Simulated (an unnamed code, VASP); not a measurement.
# C in two plane-wave programs, part 2 of 2

Aim: how closely do two programs agree when they are given the same cell, functional and k mesh? The cell is taken from a series of runs on this material, whose earlier steps may have relaxed, scaled, displaced or heated it; both programs get it as it stands.

VASP 6.6.1 and the unnamed code.

So far. Step 2 (VASP: single point, HSE06): The run ends at a pressure of 6.01 GPa.

## (3) the unnamed code: single point, HSE06

Level of this step: the unnamed code beside VASP: Kohn-Sham DFT, plane waves, HSE06 (unnamed code).

The unnamed code runs on its PAW soft_1 files.

The same cell, functional, mesh and smearing now go to the unnamed code.

File input.yaml:

```yaml
crystal:
  lattice:
    - [2.48773734, 0.0, 0.0]
    - [0.0, 2.48773734, 0.0]
    - [0.0, 0.0, 3.5630991696]
  atoms:
    - { symbol: C, position: [1.0, 0.0, 0.5] }
    - { symbol: C, position: [0.5, 0.0, 0.75] }
    - { symbol: C, position: [0.5, 0.5, 1.0] }
    - { symbol: C, position: [1.0, 0.5, 0.25] }
kpoints:
  mp_grid: { grid: [7, 7, 5] }
scf:
  occupations: { method: fermi_dirac, width: 0.02 }
hamiltonian:
  xc: hse06
  pseudopotentials: { kind: paw, paw: { folder: soft_1 } }
basis:
  ecutwfc: 600
output:
  forces: true
  stress: true
```

The run is started by

```bash
> dft run input.yaml --threads 8 --pin off --max-ram 18432MiB --backend cpu --events-out ev --progress --plain --runs-dir out
```

Numbers of over 12 decimals in the logs are rounded to 6 here.

What it wrote:

```text
Warning: output.stress: scf.convergence.dr2_threshold = 1e-7 eV (the SCF's general default) is looser than the 4e-10 eV advised for a printed stress (1e-10 eV for each atom of the cell: 4). What an SCF threshold leaves in a stress goes as its square root, and in the free energy as the threshold itself, and one threshold admits the most on a small cell: [figures from the program's tests cut] Set scf.convergence.dr2_threshold to 4e-10 eV or tighter. The threshold is an SCF's pass mark: one that does not reach it within its budget of iterations ends unconverged, or closes short of it on a stop that the run arms, and scf.convergence.dr2_threshold's page says what that costs each kind of run
Warning: output.stress: scf.exx.energy_threshold = 1e-6 eV is looser than the 4e-8 eV advised for a stress under a hybrid functional (1e-8 eV for each atom of the cell: 4). Every SCF of the exchange loop can meet its threshold on dr2 while the loop round them stops early: no threshold on dr2 bounds what that leaves in the stress. Set scf.exx.energy_threshold to 4e-8 eV or tighter. The threshold is the loop's pass mark: a loop that does not reach it within its budget of cycles ends unconverged, and scf.exx.energy_threshold's page has the law
Engine: dft, aarch64-unknown-linux-gnu
Pseudopotentials: kind: paw
Pseudopotential: C, paw, valence charge 4, recommended cutoff 420 eV (normal), soft_1/C.paw
Functional definition: HSE06
  parameter a = 0.25
  parameter omega = 0.11/bohr
  exchange = pbe_x - a*pbe_x_sr(omega) + a*exact_x_sr(omega)
  correlation = pbe_c
Crystal: 4 atoms, lattice volume = 22.051 Å³
Basis set: ecut = 600 eV, 699 PW (Γ), exchange–correlation on 40×40×60 points (8 copies of the dense FFT grid, shifted against one another)
Bands: 12, of which v1, the nominal top of the filled ones, is band 8 counted from 1 (7 counted from 0)
Symmetry: 32 space group operations
Space group: I41/amd (ITA 141), of the structure as read, at distance tolerance 2.8e-5 Å
k-points: 30 of 245
Non-local potential: C, projectors of the file, l = 0: 2, l = 1: 2, l = 2: 1
PAW form: soft (Blöchl's): semilocal exchange-correlation on the pseudo side does not see the compensation charge
PAW frozen core: C, regenerated for the run's functional, and the local potential with it (the file was generated under x = pbe(κ = 0.804, μ = 0.219515), c = pbe(β = 0.066725))
PAW one-centre angular grid: C, 110 points (default); XC on 64 Gauss nodes
Initial density: superposition of atomic densities (chi_scale 0.1, normalization cell)
Initial wavefunctions: pseudopotential atomic-orbital guess
Functional: x = pbe(κ = 0.804, μ = 0.219515), c = pbe(β = 0.066725), warm-up for x = pbe(κ = 0.804, μ = 0.219515) + 0.25 (exact − pbe) at short range (hse, ω = 0.207870 Å⁻¹), c = pbe(β = 0.066725); HSE06 as pw.x's `hse` composes it (authors' and Libxc's form: `xc: wpbeh`)
SCF iter   1: F=—  HF=-1004.391917 eV  |F-HF|=—  |Δ(HF+E_count)|=         —  Δρ=1.46e-1  dr2=3.30e0  ethr=1.00e-1  ⟨swp⟩=4.0  Hψ=1260  notcnv=0
preconditioner: auto → none  [insulator: Δε(μ)=4.826 eV  Ē_g=17.629 eV  σ=0.020 eV  W_gap=1.00  n_scr=6 (ndim 8)  ℏωp=31.6 eV  f_vac=0.000  D(μ)=0.00/eV (n_scr^D=0)]
SCF iter   2: F=—  HF=-1003.305788 eV  |F-HF|=—  |Δ(HF+E_count)|=    1.09e0  Δρ=5.88e-2  dr2=4.68e-1  ethr=2.06e-2  ⟨swp⟩=2.4  Hψ=735  notcnv=0  defer=2
iter 3 solved again at ethr=1.49e-5 eV; its pass at ethr=2.93e-3 eV (dr2=2.38e-3 eV) is discarded
SCF iter   3: F=—  HF=-1003.194005 eV  |F-HF|=—  |Δ(HF+E_count)|=   1.12e-1  Δρ=5.48e-3  dr2=2.11e-3  ethr=1.49e-5  ⟨swp⟩=5.1  Hψ=2005  notcnv=0  defer=6
eigensolver tolerance schedule: the retry pair's looser diagonalisation over-reported the residual by 0.13 of it (diagonalisation noise at 0.13 of the residual, at the tolerance the schedule requests for it); recorded, not acted on — ethr = c·dr2/N_el stays at c = 1.0e-1
SCF iter   4: F=-1003.195560 eV  HF=-1003.195551 eV  |F-HF|=8.78e-6  |Δ(HF+E_count)|=   1.55e-3  Δρ=3.31e-4  dr2=8.80e-6  ethr=1.32e-5  ⟨swp⟩=2.6  Hψ=739  notcnv=0  defer=1
SCF 1 stopped early in 4 iterations: F = -1003.195560 eV  dr2 = 8.80e-6
  greatest PAW one-centre occupation: 0.651 electrons in one spin orbital (limit 2), on the C atom at site 3 (counted from 0), in its partial waves of l = 0
Initial density: handed on by an earlier stage of this run
Initial wavefunctions: those handed on with the density
Functional: x = pbe(κ = 0.804, μ = 0.219515) + 0.25 (exact − pbe) at short range (hse, ω = 0.207870 Å⁻¹), c = pbe(β = 0.066725); HSE06 as pw.x's `hse` composes it (authors' and Libxc's form: `xc: wpbeh`)
Exchange kernel: α = 0.2500, screened, ω = 0.2079 Å⁻¹, Wigner–Seitz truncation, v(0) = 1041.1773 eV·Å³, q-mesh 7×7×5, nearest image of the exchange supercell L = 17.41 Å, pair-density grid 18×18×24, without the augmentation charges, whose exchange is taken in its separable form by FFT convolution over the k-point mesh (sized by the pseudopotential files, 20×20×30 at the most), smooth part of the exact exchange by density-matrix convolution
Frozen-core exchange: fock
SCF iter   1: F=—  HF=-1003.530826 eV  |F-HF|=—  |Δ(HF+E_count)|=         —  Δρ=1.01e-2  dr2=9.23e-3  ethr=5.50e-7  ⟨swp⟩=7.8  Hψ=2027  notcnv=0
preconditioner: auto → none  [insulator: Δε(μ)=5.238 eV  Ē_g=19.813 eV  σ=0.020 eV  W_gap=1.00  n_scr=6 (ndim 8)  ℏωp=31.6 eV  f_vac=0.000  D(μ)=0.00/eV (n_scr^D=0)]
SCF iter   2: F=—  HF=-1003.526255 eV  |F-HF|=—  |Δ(HF+E_count)|=   4.57e-3  Δρ=1.48e-3  dr2=3.02e-4  ethr=5.50e-7  ⟨swp⟩=4.0  Hψ=1315  notcnv=0
SCF iter   3: F=—  HF=-1003.530271 eV  |F-HF|=—  |Δ(HF+E_count)|=   4.02e-3  Δρ=6.42e-4  dr2=2.53e-5  ethr=5.50e-7  ⟨swp⟩=4.3  Hψ=1240  notcnv=0
SCF iter   4: F=-1003.530263 eV  HF=-1003.530262 eV  |F-HF|=3.00e-7  |Δ(HF+E_count)|=   8.39e-6  Δρ=2.31e-5  dr2=1.43e-6  ethr=1.49e-7  ⟨swp⟩=2.0  Hψ=603  notcnv=0
SCF 2 stopped early in 4 iterations: F = -1003.530263 eV  dr2 = 1.43e-6
  greatest PAW one-centre occupation: 0.654 electrons in one spin orbital (limit 2), on the C atom at site 3 (counted from 0), in its partial waves of l = 0
hybrid outer 1: dexx = +4.199e-3 eV, tail = 1.21e-5 eV
Exchange kernel: α = 0.2500, screened, ω = 0.2079 Å⁻¹, Wigner–Seitz truncation, v(0) = 1041.1773 eV·Å³, q-mesh 7×7×5, nearest image of the exchange supercell L = 17.41 Å, pair-density grid 18×18×24, without the augmentation charges, whose exchange is taken in its separable form by FFT convolution over the k-point mesh (sized by the pseudopotential files, 20×20×30 at the most), smooth part of the exact exchange by density-matrix convolution
Frozen-core exchange: fock
SCF iter   1: F=—  HF=-1003.530227 eV  |F-HF|=—  |Δ(HF+E_count)|=         —  Δρ=5.10e-5  dr2=1.82e-7  ethr=3.79e-7  ⟨swp⟩=4.4  Hψ=956  notcnv=0
preconditioner: auto → none  [insulator: Δε(μ)=5.304 eV  Ē_g=19.828 eV  σ=0.020 eV  W_gap=1.00  n_scr=6 (ndim 8)  ℏωp=31.6 eV  f_vac=0.000  D(μ)=0.00/eV (n_scr^D=0)]
SCF iter   2: F=—  HF=-1003.530227 eV  |F-HF|=—  |Δ(HF+E_count)|=   8.19e-8  Δρ=1.10e-5  dr2=1.68e-8  ethr=9.54e-10  ⟨swp⟩=3.7  Hψ=851  notcnv=0
SCF iter   3: F=-1003.530227 eV  HF=-1003.530227 eV  |F-HF|=4.35e-10  |Δ(HF+E_count)|=   1.90e-7  Δρ=4.64e-6  dr2=1.68e-9  ethr=3.21e-11  ⟨swp⟩=4.5  Hψ=1205  notcnv=0  defer=2
SCF 3 converged in 3 iterations: F = -1003.530227 eV  dr2 = 1.68e-9
  Residual-converged pass: ⟨swp⟩=2.1  Hψ=603  notcnv=0  max |occ|·‖R‖ = 2.4e-6 eV (tolerance 2.4e-6 eV)  dr2=1.69e-9  dr2_onsite=4.55e-11  max |Δocc| = 0.0e0
hybrid outer 2: dexx = +2.601e-7 eV, tail = 5.22e-9 eV, Δε = 1.10e-3 eV (about 2.70e-5 eV left of the loop's levels)
hybrid SCF converged: 2 outer / 7 inner (+4 warm-up), last move |dexx| = 2.60e-7 eV, tail = 5.22e-9 eV
Stability not checked: this state was not tested for a lower state beside it, because the functional holds exact exchange (a hybrid, or Hartree-Fock), whose exchange loop this test does not read (fock_operator; see scf.lower_state_search)
Free energy (F): -1003.530227 eV
Frozen-core exchange: fock
Harris-Foulkes:  -1003.530227 eV  (|F-HF|=4.35e-10)
Internal energy: -1003.530227 eV  (E = F + TS)
E sigma→0 (E₀):  -1003.530227 eV
Fermi energy:    15.955361 eV
--- Per-component energies (eV) ---
  E_band       = 51.369001
  E_kinetic    = 362.899059
  E_local      = -213.485092  (includes V_loc(G=0)·N_el)
  E_nonlocal   = 90.128621
  E_hartree    = 51.560630
  E_xc         = -155.523033
  E_vxc        = -190.175384  (∫ρ·V_xc dr)
  E_exx        = -36.913405  (= α·E_x^exact, valence–valence)
  E_paw        = -399.561560  (= ΣΔE_a)
  E_vpaw       = -27.292413  (= ΣTr[D̂ρ^β])
  E_aug_tail   = 0.000018  (compensation charges beyond the density's cutoff)
  E_ewald      = -702.566593
  E_core_change = -0.068873  (= ΣΔE_core)
  E_smearing   = -0.000000  (= −TS)
  E_closure    = 0.000000  (closes the sum)
  Σ components = -1003.530227   (vs F -1003.530227, Δ=0.00e0)
--- Forces (eV/Å), atoms counted from 1 ---
  atom   1  C     -0.00000000    -0.00000000    -0.00000000
  atom   2  C      0.00000000     0.00000000     0.00000000
  atom   3  C     -0.00000000    -0.00000000     0.00000000
  atom   4  C      0.00000000     0.00000000     0.00000000
  max |Σ_I F_I| component: 4.16e-17 eV/Å
--- Stress (GPa, compression-positive) ---
        9.337693       0.000000      -0.000000
        0.000000       9.337693       0.000000
       -0.000000       0.000000      -3.738552
  P = ⅓ Tr σ = 4.9789 GPa (49.789 kbar)
--- Band table (eV; the first three rows and the last of 30) ---
  k-point 0: bands = ["-10.7011", "-1.1860", "-1.1860", "6.3129", "6.3129", "13.1034", "13.3102", "13.3102", "19.4357", "19.4357"]
  k-point 1: bands = ["-10.3009", "-4.4686", "2.4994", "6.7124", "6.7124", "11.9734", "11.9734", "12.1317", "18.8492", "20.1170"]
  k-point 2: bands = ["-9.1075", "-7.1454", "6.2533", "7.8875", "7.8875", "9.6329", "9.7445", "9.7445", "18.9397", "19.4736"]
  k-point 29: bands = ["-2.1966", "-1.1821", "0.4411", "1.3872", "3.0210", "3.8793", "5.3844", "5.9898", "22.2315", "23.7784"]
  guard bands above this table: 2 of the run's 12 bands. The solve was not asked for them (output.publish_guard_bands: true or output.eigenvalues: true publishes all)
```

Together with a second run for the bands (not shown), it took 4.2 min on 8 threads of Arm Neoverse N1, shared host.

In the SCF lines HF is the Harris–Foulkes energy and dr2 the Hartree energy of the density residual, in eV; the loop may stop once dr2 is under the threshold and the program's other checks hold. Hψ counts applications of the Hamiltonian.

The run ends at a pressure of 4.98 GPa.

## (4) Differences

Known differences besides the potentials themselves: exact exchange at q = 0 is treated differently, which shows on coarse meshes; VASP keeps PBE cores, the unnamed code makes them for the functional; the cutoff is 600 eV in the unnamed code and 520 eV in VASP; VASP takes a coarser grid for exact exchange (PRECFOCK = Fast). Total energies have different zeros and are not compared.

The two programs side by side:

| quantity | unnamed code | VASP | difference |
| --- | --- | --- | --- |
| pressure (GPa) | 4.98 | 6.01 | -1.03 |
| gap on the k mesh (eV) | 5.304 | 5.291 | +0.014 |

A gap on the mesh is an upper bound, since the band edges may lie between its points.

## (5) Outcome

```
difference in pressure (single point, HSE06) : -1.0 GPa
```

**Reading.** The difference in pressure is -1.0 GPa (single point, HSE06), at about the 1 GPa picked in this series as the mark of a large difference. What causes the difference of the single point, HSE06 pair stays open here. Such differences can come from data sets, numerical settings and the points named under the comparisons, not from the functional's error against experiment.

[Lines on the potential files, build, host, timing and source positions are cut from VASP's logs without a mark.]

[Logs are printed without paths, hosts, clocks, repeated set-up lines and the standing remarks that a program may print on its own settings, such as how far it seeks lower states.]

[Hosts, paths, dates, database ids (printed as entryN), source tags and the programs' standing remarks are cut or masked in the printed files.]

[VASP runs that did not converge can be left out without a line of their own.]
